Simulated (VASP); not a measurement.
# YbTl (Pm-3m) in VASP: single point with PBEsol

Aim: the single point of YbTl with PBEsol.

Program: VASP 6.6.1. These are calculated values, not measurements. Logs are shortened: lines on timing, memory, paths and dates and some standing lists are left out, and cuts for length are marked.

## (1) The cell of the first run

Symmetry: Pm-3m, No. 221, cubic system. Conventional cell: a = 3.765 Å, b = 3.765 Å, c = 3.765 Å, α = 90.00°, β = 90.00°, γ = 90.00°. Within 4.3 Å of Yb (site symmetry m-3m) lie 8 Tl at 3.26 Å and 6 Yb at 3.76 Å. Within 4.3 Å of Tl (site symmetry m-3m) lie 8 Yb at 3.26 Å and 6 Tl at 3.76 Å.

## (2) Single point, PBEsol (26.68 Å³/atom)

Input file INCAR:

```
ALGO = Normal ; EDIFF = 1E-6
ENCUT = 520 ; GGA = PS
ISIF = 2 ; ISMEAR = 0
LASPH = T ; LCHARG = T
LELF = T ; LREAL = F
LVHAR = T ; LWAVE = F
NBANDS = 26 ; NELM = 60
PREC = Accurate ; SIGMA = 0.05
```

Input file KPOINTS:

```
k-points
0
Gamma
  10 10 10
```

Input file POSCAR:

```
YbTl
1.0
    3.7649913742      0.0000000000      0.0000000000
    0.0000000000      3.7649913742      0.0000000000
    0.0000000000      0.0000000000      3.7649913742
Yb Tl
1 1
Direct
    0.0000000000      0.0000000000      0.0000000000
    0.5000000000      0.5000000000      0.5000000000
```

Potentials or basis: VASP PAW PBE potentials, release 64 (Yb, Tl_d).

Command:

```console
$ cat potpaw_PBE.64/Yb/POTCAR potpaw_PBE.64/Tl_d/POTCAR > POTCAR
$ mpirun -np 1 vasp_std > vasp.out
```

OUTCAR:

```text
EDIFF = 1E-6
   ENCUT = 520
   GGA = PS
   ISIF = 2
   ISMEAR = 0
   LASPH = T
   LREAL = F
   NELM = 60
   PREC = Accurate

 ion  position               nearest neighbor table
   1  0.000  0.000  0.000-   2 3.26   2 3.26   2 3.26   2 3.26   2 3.26   2 3.26   2 3.26   2 3.26

   2  0.500  0.500  0.500-   1 3.26   1 3.26   1 3.26   1 3.26   1 3.26   1 3.26   1 3.26   1 3.26

  LATTYP: Found a simple cubic cell.
 ALAT       =     3.7649913742

  Lattice vectors:

 A1 = (   3.7649913742,   0.0000000000,   0.0000000000)
 A2 = (   0.0000000000,   3.7649913742,   0.0000000000)
 A3 = (   0.0000000000,   0.0000000000,   3.7649913742)

Analysis of symmetry for initial positions (statically):
=====================================================================
 Subroutine PRICEL returns:
 Original cell was already a primitive cell.

 Routine SETGRP: Setting up the symmetry group for a
 simple cubic supercell.

 Subroutine GETGRP returns: Found 48 space group operations
 (whereof 48 operations were pure point group operations)
 out of a pool of 48 trial point group operations.

The static configuration has the point symmetry O_h .

Analysis of symmetry for dynamics (positions and initial velocities):
=====================================================================
 Subroutine PRICEL returns:
 Original cell was already a primitive cell.

 Routine SETGRP: Setting up the symmetry group for a
 simple cubic supercell.

 Subroutine GETGRP returns: Found 48 space group operations
 (whereof 48 operations were pure point group operations)
 out of a pool of 48 trial point group operations.

The dynamic configuration has the point symmetry O_h .

 Subroutine INISYM returns: Found 48 space group operations
 (whereof 48 operations are pure point group operations),
 and found     1 'primitive' translations

----------------------------------------------------------------------------------------

                                     Primitive cell

  volume of cell :      53.3694

  direct lattice vectors                    reciprocal lattice vectors
     3.764991374  0.000000000  0.000000000     0.265604858  0.000000000  0.000000000
     0.000000000  3.764991374  0.000000000     0.000000000  0.265604858  0.000000000
     0.000000000  0.000000000  3.764991374     0.000000000  0.000000000  0.265604858

  length of vectors
     3.764991374  3.764991374  3.764991374     0.265604858  0.265604858  0.265604858

  position of ions in fractional coordinates (direct lattice)
     0.000000000  0.000000000  0.000000000
     0.500000000  0.500000000  0.500000000

  ion indices of the primitive-cell ions
   primitive index   ion index
                 1           1
                 2           2

----------------------------------------------------------------------------------------

 KPOINTS: k-points

Automatic generation of k-mesh.
 Grid dimensions read from file:
 generate k-points for:   10   10   10

 Generating k-lattice:

  Cartesian coordinates                     Fractional coordinates (reciprocal lattice)
     0.026560486  0.000000000  0.000000000     0.100000000  0.000000000  0.000000000
     0.000000000  0.026560486  0.000000000     0.000000000  0.100000000  0.000000000
     0.000000000  0.000000000  0.026560486     0.000000000  0.000000000  0.100000000

  Length of vectors
     0.026560486  0.026560486  0.026560486

  Shift w.r.t. Gamma in fractional coordinates (k-lattice)
     0.000000000  0.000000000  0.000000000

 Subroutine IBZKPT returns following result:
 ===========================================

 Found     56 irreducible k-points:

 Following reciprocal coordinates:
            Coordinates               Weight
  0.000000  0.000000  0.000000      1.000000
  0.100000  0.000000  0.000000      6.000000
  0.200000  0.000000  0.000000      6.000000
  0.300000  0.000000  0.000000      6.000000
  0.400000  0.000000  0.000000      6.000000
  0.500000  0.000000  0.000000      3.000000
[... 16 lines left out ...]
  0.200000  0.100000  0.100000     24.000000
  0.300000  0.100000  0.100000     24.000000
 [... further k-points ...]
   k-points           NKPTS =     56   k-points in BZ     NKDIM =     56   number of bands    NBANDS=     26
   number of dos      NEDOS =    301   number of ions     NIONS =      2
   total plane-waves  NPLWV =  21952
   dimension x,y,z NGX =    28 NGY =   28 NGZ =   28
   dimension x,y,z NGXF=    56 NGYF=   56 NGZF=   56
   ions per type =               1   1
   NGX,Y,Z   is equivalent  to a cutoff of  12.36, 12.36, 12.36 a.u.
   NGXF,Y,Z  is equivalent  to a cutoff of  24.73, 24.73, 24.73 a.u.
 SYSTEM =  unknown system
   PREC   = accura    normal or accurate (medium, high low for compatibility)
   ISTART =      0    job   : 0-new  1-cont  2-samecut
   ICHARG =      2    charge: 1-file 2-atom 10-const
   ISPIN  =      1    spin polarized calculation?
   LNONCOLLINEAR =      F non collinear calculations
   LSORBIT =      F    spin-orbit coupling
   LASPH  =      T    aspherical Exc in radial PAW
   ENCUT  =  520.0 eV  38.22 Ry    6.18 a.u.   7.00  7.00  7.00*2*pi/ulx,y,z
   NELM   =     60;   NELMIN=  2; NELMDL= -5     # of ELM steps
   EDIFF  = 0.1E-05   stopping-criterion for ELM
   LREAL  =      F    real-space projection
   EDIFFG = 0.1E-04   stopping-criterion for IOM
   NSW    =      0    number of steps for IOM
   IBRION =     -1    ionic relax: 0-MD 1-quasi-New 2-CG
   NFREE  =      0    steps in history (QN), initial steepest desc. (CG)
   ISIF   =      2    stress and relaxation
   ISYM   =      2    0-nonsym 1-usesym 2-fastsym
   POTIM  = 0.5000    time-step for ionic-motion
   TEBEG  =    0.0;   TEEND  =   0.0 temperature during run
   PSTRESS=    0.0 pullay stress
   NELECT =      37.0000    total number of electrons
   NUPDOWN=      -1.0000    fix difference up-down
   EMIN   =  10.00;   EMAX   =-10.00  energy-range for DOS
   EFERMI =   0.00;   METHOD = LEGACY
   ISMEAR =     0;   SIGMA  =   0.05  broadening in eV -4-tet -1-fermi 0-gaus
   EFERMI_NEDOS =   21; number of points for ismear=-14 and -15
   IALGO  =     38    algorithm
   IMIX   =      4    mixing-type and parameters
     AMIX     =   0.40;   BMIX     =  1.00
     AMIX_MAG =   1.60;   BMIX_MAG =  1.00
  volume/ion in A,a.u.               =      26.68       180.08
  Fermi-wavevector in a.u.,A,eV,Ry     =   1.448921  2.738064 28.563697  2.099373
  Thomas-Fermi vector in A             =   2.566707
   LORBIT       =      0    0 simple, 1 ext, 2 COOP (PROOUT), +10 PAW based schemes
   GGA     = PS    functional components
   LHFCALC =     F    Hartree Fock is set to
   AEXX    =    0.0000 exact exchange contribution
   IVDW    =     0    specifies the selected vdW correction
   LEPSILON=     F    determine dielectric tensor
   LRPA    =     F    only Hartree local field effects (RPA)
 non-spin polarized calculation
 Gauss-broadening in eV      SIGMA  =   0.05
  energy-cutoff  :      520.00
  volume of cell :       53.37
 maximum number of plane-waves:      1472
   NGX = 15   NGY = 15   NGZ = 15

 number of electron      37.0000025 magnetization

 Free energy of the ion-electron system (eV)
  ---------------------------------------------------
  ext. energy  EPLUGINS =         0.00000000
  ---------------------------------------------------
  free energy    TOTEN  =        -7.50458628 eV

  energy without entropy =       -7.50311016  energy(sigma->0) =       -7.50384822

 E-fermi :   4.9005     XC(G=0): -10.8480

 val. band max:        4.8849267565   @ k =   0.2000   0.2000   0.0000
 cond. band min:       4.9156852386   @ k =   0.2000   0.2000   0.1000
 fundamental gap:      0.0307584820
 Fermi energy:         4.9005173035

 k-point     1 :       0.0000    0.0000    0.0000
  band No.  band energies     occupation
      1     -46.7345      2.00000
      2     -19.0276      2.00000
      3     -19.0276      2.00000
      4     -19.0276      2.00000
      5      -6.7271      2.00000
      6      -6.7271      2.00000
[... 18 lines left out ...]
     25      10.2160      0.00000
     26      10.2160      0.00000

 k-point     2 :       0.1000    0.0000    0.0000
  band No.  band energies     occupation
      1     -46.7341      2.00000
      2     -19.0450      2.00000
      3     -19.0265      2.00000
      4     -19.0265      2.00000
      5      -6.7235      2.00000
      6      -6.7014      2.00000
[... 18 lines left out ...]
     25      10.6016      0.00000
     26      10.9207      0.00000

 k-point     3 :       0.2000    0.0000    0.0000
  band No.  band energies     occupation
      1     -46.7329      2.00000
      2     -19.0903      2.00000
      3     -19.0234      2.00000
      4     -19.0234      2.00000
      5      -6.7144      2.00000
      6      -6.6351      2.00000
[... 18 lines left out ...]
     25      11.4261      0.00000
     26      12.2849      0.00000

 k-point     4 :       0.3000    0.0000    0.0000
  band No.  band energies     occupation
      1     -46.7315      2.00000
      2     -19.1455      2.00000
      3     -19.0197      2.00000
      4     -19.0197      2.00000
      5      -6.7030      2.00000
      6      -6.5545      2.00000
[... 18 lines left out ...]
     25      12.4461      0.00000
     26      13.1143      0.00000

 k-point     5 :       0.4000    0.0000    0.0000
  band No.  band energies     occupation
      1     -46.7303      2.00000
      2     -19.1895      2.00000
      3     -19.0167      2.00000
      4     -19.0167      2.00000
      5      -6.6937      2.00000
      6      -6.5381      2.00000
[... 18 lines left out ...]
     25      13.1730      0.00000
     26      13.6174      0.00000

 k-point     6 :       0.5000    0.0000    0.0000
  band No.  band energies     occupation
      1     -46.7299      2.00000
      2     -19.2062      2.00000
      3     -19.0155      2.00000
      4     -19.0155      2.00000
      5      -6.6901      2.00000
      6      -6.5438      2.00000
[... 427 lines left out ...]
 k-point    21 :       0.5000    0.5000    0.0000
  band No.  band energies     occupation
      1     -46.7254      2.00000
      2     -19.1750      2.00000
      3     -19.1750      2.00000
      4     -18.9971      2.00000
      5      -6.7390      2.00000
      6      -6.5982      2.00000
[... 18 lines left out ...]
     25      11.3996      0.00000
     26      11.5734      0.00000

 k-point    22 :       0.1000    0.1000    0.1000
  band No.  band energies     occupation
      1     -46.7332      2.00000
      2     -19.0455      2.00000
      3     -19.0408      2.00000
      4     -19.0408      2.00000
      5      -6.6836      2.00000
      6      -6.6836      2.00000
[... 18 lines left out ...]
     25      10.5466      0.00000
     26      12.9978      0.00000

 k-point    23 :       0.2000    0.1000    0.1000
  band No.  band energies     occupation
      1     -46.7321      2.00000
      2     -19.0870      2.00000
      3     -19.0396      2.00000
      4     -19.0376      2.00000
      5      -6.6758      2.00000
      6      -6.6165      2.00000
[... 18 lines left out ...]
     25      11.4860      0.00000
     26      14.2449      0.00000

 k-point    24 :       0.3000    0.1000    0.1000
  band No.  band energies     occupation
      1     -46.7306      2.00000
      2     -19.1409      2.00000
      3     -19.0347      2.00000
      4     -19.0338      2.00000
      5      -6.6662      2.00000
      6      -6.5481      2.00000
[... 18 lines left out ...]
     25      12.5087      0.00000
     26      14.2017      0.00000

 [... further k-points ...]
[... 5 lines left out ...]
  --------------------------------------------------------------------------------------
  -------------------------------------------------------------------------------------
  Total        0.0459836      0.0459836      0.0459836      0.0000000      0.0000000     -0.0000000
  in kB        1.3804533      1.3804533      1.3804533      0.0000000      0.0000000     -0.0000000
  external PRESSURE =       1.3804533 kB  Pullay stress =       0.0000000 kB

 VOLUME and BASIS-vectors are now :
 -----------------------------------------------------------------------------
  energy-cutoff  :      520.00
  volume of cell :       53.37
      direct lattice vectors                 reciprocal lattice vectors
     3.764991374  0.000000000  0.000000000     0.265604858  0.000000000  0.000000000
     0.000000000  3.764991374  0.000000000     0.000000000  0.265604858  0.000000000
     0.000000000  0.000000000  3.764991374     0.000000000  0.000000000  0.265604858

 POSITION                                       TOTAL-FORCE (eV/Angst)
 -----------------------------------------------------------------------------------
      0.00000      0.00000      0.00000         0.000000      0.000000      0.000000
      1.88250      1.88250      1.88250         0.000000      0.000000      0.000000
 -----------------------------------------------------------------------------------
    total drift:                               -0.000000      0.000000      0.000000

  FREE ENERGIE OF THE ION-ELECTRON SYSTEM (eV)
  ---------------------------------------------------
  free  energy   TOTEN  =        -7.5045862821 eV

  energy  without entropy=       -7.5031101643  energy(sigma->0) =       -7.50384822
```

Run time: 70 s. Hardware: 1 thread of Intel Xeon 6975P-C (Granite Rapids), shared host; peak memory 0.23 GiB.

Results:

| Item | Value |
| --- | --- |
| Free energy | -7.5046 eV |
| Pressure | 0.1 GPa |
| Band gap on the k mesh | zero (an odd number of electrons rules out a gap without spin polarisation) |

Levels at points of the mesh, in eV from the Fermi level:
| k point | band 15 | band 16 | band 17 | band 18 | band 19 | band 20 | band 21 | band 22 | band 23 | band 24 |
| --- | --- | --- | --- | --- | --- | --- | --- | --- | --- | --- |
| (0.00, 0.00, 0.00) | -0.34 | -0.34 | -0.32 | 0.98 | 0.98 | 3.39 | 3.39 | 3.39 | 4.98 | 5.32 |
| (0.50, 0.00, 0.00) | -0.31 | -0.31 | -0.26 | -0.26 | 1.21 | 1.55 | 1.55 | 5.20 | 6.18 | 7.43 |
| (0.50, 0.50, 0.00) | -0.34 | -0.28 | -0.26 | -0.22 | -0.22 | 0.31 | 3.84 | 3.84 | 5.52 | 6.07 |
| (0.50, 0.50, 0.50) | -0.32 | -0.32 | -0.29 | -0.29 | -0.29 | -0.20 | 4.49 | 4.49 | 4.49 | 5.95 |

Caveat: the PAW data sets were made with another functional, which shifts forces and pressure a little; spin-orbit coupling is left out, which moves the levels of the heavy elements. Spin polarisation is off, so any magnetic state and its effect on volume and gap are missing.
